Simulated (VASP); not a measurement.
OSZICAR of a VASP run on TiSe2 (1T layered):

**OSZICAR**
```
       N       E                     dE             d eps       ncg     rms          rms(c)
DAV:   1     0.175653187066E+03    0.17565E+03   -0.10162E+04  2688   0.123E+03
DAV:   2    -0.564190628545E+01   -0.18130E+03   -0.17933E+03  3000   0.337E+02
DAV:   3    -0.219697995985E+02   -0.16328E+02   -0.16005E+02  4128   0.947E+01
DAV:   4    -0.223674949685E+02   -0.39770E+00   -0.39756E+00  3344   0.151E+01
DAV:   5    -0.223877207510E+02   -0.20226E-01   -0.20225E-01  4280   0.271E+00    0.130E+01
DAV:   6    -0.210260160933E+02    0.13617E+01   -0.44177E+01  3648   0.489E+01    0.106E+01
DAV:   7    -0.197326663262E+02    0.12933E+01   -0.26284E+01  3800   0.340E+01    0.490E+00
DAV:   8    -0.195069182582E+02    0.22575E+00   -0.36044E+00  3336   0.144E+01    0.196E+00
DAV:   9    -0.194589984294E+02    0.47920E-01   -0.45362E-01  3352   0.512E+00    0.365E-01
DAV:  10    -0.194602138900E+02   -0.12155E-02   -0.13268E-02  2920   0.103E+00    0.209E-01
DAV:  11    -0.194602490612E+02   -0.35171E-04   -0.15120E-02  4024   0.782E-01    0.173E-01
DAV:  12    -0.194597328328E+02    0.51623E-03   -0.33170E-03  3760   0.379E-01    0.316E-02
DAV:  13    -0.194597428542E+02   -0.10021E-04   -0.40084E-05  2984   0.563E-02    0.201E-02
DAV:  14    -0.194597352578E+02    0.75965E-05   -0.44065E-05  4056   0.435E-02    0.376E-03
DAV:  15    -0.194597350402E+02    0.21758E-06   -0.16750E-06  1792   0.840E-03
   1 F= -.19459735E+02 E0= -.19459564E+02  d E =-.194597E+02
```

### Question
Which electronic solver shows in the log?

### Answer
It is blocked Davidson (ALGO = Normal, or the opening steps of other solvers). The INCAR had ALGO = Normal.

### Question
Can the final energy be trusted as converged?

### Answer
The calculation finished and met its thresholds. It stopped with EDIFF = 1E-6, NELM = 100, NSW = 60 and EDIFFG = -0.01 after 1 ionic step (PBEsol GGA, plane waves, VASP's PBE PAW potentials (set 64)). Without a dispersion term in the relaxation, distances and binding between the weakly bound layers, chains or molecules are unreliable, and so is what depends on them.

The compound is TiSe2 in the 1T layered structure. It was relaxed first, which changed the volume by -5 %. The start is the result of an earlier pass.
